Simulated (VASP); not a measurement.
# C: binding between layers, by functional

C, P6_3/mmc (no. 194), 4 atoms in the cell.

| Functional | Binding energy, rigid layers (meV/Å²) | Best gap between layers (Å) | Time (s) |
|---|---|---|---|
| vdW-DF2 | 20 | 3.5 | 331 |
| vdW-DF3-opt1 | 21 | 3.3 | 343 |
| vdW-DF3-opt2 | 24 | 3.3 | 344 |

## Input of the first row

INCAR:
```
SYSTEM = C
PREC     = Accurate       ! precision mode
ENCUT    = 520            ! plane-wave cutoff, eV
EDIFF    = 1E-6           ! SCF threshold, eV
ISMEAR   = 0              ! smearing method
SIGMA    = 0.02           ! smearing width, eV
LREAL    = .False.        ! projectors in reciprocal space
LASPH    = .True.         ! aspherical terms in the spheres
GGA_COMPAT= .False.      
ALGO     = Normal         ! electronic algorithm
NELM     = 150            ! most SCF steps
ISIF     = 2              ! what is computed and relaxed
LWAVE    = .False.        ! write WAVECAR
LCHARG   = .False.        ! write CHGCAR
GGA      = ML             ! functional
LUSE_VDW = .True.       
AGGAC    = 0.0          
ZAB_VDW  = -1.8867      
KPAR     = 4             
```

KPOINTS.step1:
```
k-points
0
Gamma
  8 8 4
```

KPOINTS.step3:
```
k-points
0
Gamma
  8 8 3
```

KPOINTS.step8:
```
k-points
0
Gamma
  8 8 2
```

KPOINTS.step9:
```
k-points
0
Gamma
  8 8 1
```

POSCAR.step1:
```
C
1.0
    2.4610000000      0.0000000000      0.0000000000
   -1.2305000000      2.1312885187      0.0000000000
    0.0000000000      0.0000000000      6.1080000000
C
4
Direct
    0.0000000000      0.0000000000      0.2745579570
    0.0000000000      0.0000000000      0.7745579570
    0.3333333330      0.6666666670      0.2745579570
    0.6666666670      0.3333333330      0.7745579570
```

POSCAR.step2:
```
C
1.0
    2.4610000000      0.0000000000      0.0000000000
   -1.2305000000      2.1312885187      0.0000000000
    0.0000000000      0.0000000000      6.4080000000
C
4
Direct
    0.0000000000      0.0000000000      0.2617041200
    0.0000000000      0.0000000000      0.7617041200
    0.3333333330      0.6666666670      0.2617041200
    0.6666666670      0.3333333330      0.7617041200
```

POSCAR.step3:
```
C
1.0
    2.4610000000      0.0000000000      0.0000000000
   -1.2305000000      2.1312885187      0.0000000000
    0.0000000000      0.0000000000      6.7080000000
C
4
Direct
    0.0000000000      0.0000000000      0.2500000000
    0.0000000000      0.0000000000      0.7500000000
    0.3333333330      0.6666666670      0.2500000000
    0.6666666670      0.3333333330      0.7500000000
```

POSCAR.step4:
```
C
1.0
    2.4610000000      0.0000000000      0.0000000000
   -1.2305000000      2.1312885187      0.0000000000
    0.0000000000      0.0000000000      7.0080000000
C
4
Direct
    0.0000000000      0.0000000000      0.2392979450
    0.0000000000      0.0000000000      0.7392979450
    0.3333333330      0.6666666670      0.2392979450
    0.6666666670      0.3333333330      0.7392979450
```

POSCAR.step5:
```
C
1.0
    2.4610000000      0.0000000000      0.0000000000
   -1.2305000000      2.1312885187      0.0000000000
    0.0000000000      0.0000000000      7.3080000000
C
4
Direct
    0.0000000000      0.0000000000      0.2294745480
    0.0000000000      0.0000000000      0.7294745480
    0.3333333330      0.6666666670      0.2294745480
    0.6666666670      0.3333333330      0.7294745480
```

POSCAR.step6:
```
C
1.0
    2.4610000000      0.0000000000      0.0000000000
   -1.2305000000      2.1312885187      0.0000000000
    0.0000000000      0.0000000000      7.9080000000
C
4
Direct
    0.0000000000      0.0000000000      0.2120637330
    0.0000000000      0.0000000000      0.7120637330
    0.3333333330      0.6666666670      0.2120637330
    0.6666666670      0.3333333330      0.7120637330
```

POSCAR.step7:
```
C
1.0
    2.4610000000      0.0000000000      0.0000000000
   -1.2305000000      2.1312885187      0.0000000000
    0.0000000000      0.0000000000      9.1080000000
C
4
Direct
    0.0000000000      0.0000000000      0.1841238470
    0.0000000000      0.0000000000      0.6841238470
    0.3333333330      0.6666666670      0.1841238470
    0.6666666670      0.3333333330      0.6841238470
```

POSCAR.step8:
```
C
1.0
    2.4610000000      0.0000000000      0.0000000000
   -1.2305000000      2.1312885187      0.0000000000
    0.0000000000      0.0000000000     12.7080000000
C
4
Direct
    0.0000000000      0.0000000000      0.1319641170
    0.0000000000      0.0000000000      0.6319641170
    0.3333333330      0.6666666670      0.1319641170
    0.6666666670      0.3333333330      0.6319641170
```

POSCAR.step9:
```
C
1.0
    2.4610000000      0.0000000000      0.0000000000
   -1.2305000000      2.1312885187      0.0000000000
    0.0000000000      0.0000000000     22.7080000000
C
4
Direct
    0.0000000000      0.0000000000      0.0738506250
    0.0000000000      0.0000000000      0.5738506250
    0.3333333330      0.6666666670      0.0738506250
    0.6666666670      0.3333333330      0.5738506250
```

Commands (each step's output is kept before the next begins):
```
cat potpaw_PBE.64/C/POTCAR > POTCAR
cp KPOINTS.step1 KPOINTS
cp POSCAR.step1 POSCAR
mpirun -np 4 vasp_std > vasp.out
rm WAVECAR CHG
cp POSCAR.step2 POSCAR
mpirun -np 4 vasp_std > vasp.out
rm WAVECAR CHG
cp KPOINTS.step3 KPOINTS
cp POSCAR.step3 POSCAR
mpirun -np 4 vasp_std > vasp.out
rm WAVECAR CHG
cp POSCAR.step4 POSCAR
mpirun -np 4 vasp_std > vasp.out
rm WAVECAR CHG
cp POSCAR.step5 POSCAR
mpirun -np 4 vasp_std > vasp.out
rm WAVECAR CHG
cp POSCAR.step6 POSCAR
mpirun -np 4 vasp_std > vasp.out
rm WAVECAR CHG
cp POSCAR.step7 POSCAR
mpirun -np 4 vasp_std > vasp.out
rm WAVECAR CHG
cp KPOINTS.step8 KPOINTS
cp POSCAR.step8 POSCAR
mpirun -np 4 vasp_std > vasp.out
rm WAVECAR CHG
cp KPOINTS.step9 KPOINTS
cp POSCAR.step9 POSCAR
mpirun -np 4 vasp_std > vasp.out
```

Changes of the last row against the first:
```
(all steps)
- GGA = ML
+ GGA = MK
+ PARAM1 = 0.1234568
+ PARAM2 = 0.58
+ IVDW_NL = 4
```

VASP 6.6.1 took 331 s on 4 cores (Intel Xeon Platinum 8259CL @ 2.50GHz (Skylake/Cascade Lake)), a shared host.
